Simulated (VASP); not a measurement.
NbRu (space group P4/mmm): the measured cell of entry 1523016 of the Crystallography Open Database is

```
NbRu
1.0
    3.05300     0.00000     0.00000
    0.00000     3.05300     0.00000
    0.00000     0.00000     3.40800
Ru Nb
1 1
Direct
  0.50000   0.50000   0.50000
  0.00000   0.00000   0.00000
```

Level of theory: PBE GGA with D3 dispersion (Becke-Johnson damping), VASP's PBE PAW potentials (set 64) (plane waves; VASP). Numerical set-up: 400 eV cut-off, 13×13×12 Γ-centred mesh, tetrahedra with Blöchl corrections, potentials Ru_pv Nb_sv.

The calculation is for a static lattice at zero pressure; the measurement, whose temperature isn't given here, holds thermal and zero-point expansion. The entry's conditions were not checked, so it may have been measured under pressure.

Q: How far does the relaxed conventional cell lie from the measured one?

A: 
```
             measured  computed  difference
-----------  --------  --------  ----------
a (Å)           3.053     3.045      -0.3 %
c (Å)           3.408     3.335      -2.1 %
V (Å³/atom)     15.88     15.46      -2.7 %
```

The structure comes from a measured NbRu entry (P4/mmm) of the Crystallography Open Database, whose conditions weren't checked. It was relaxed first. Symmetry was kept, so distortions that lower it aren't found. The electron count is odd and the run is not spin-polarised, which forces a metal.
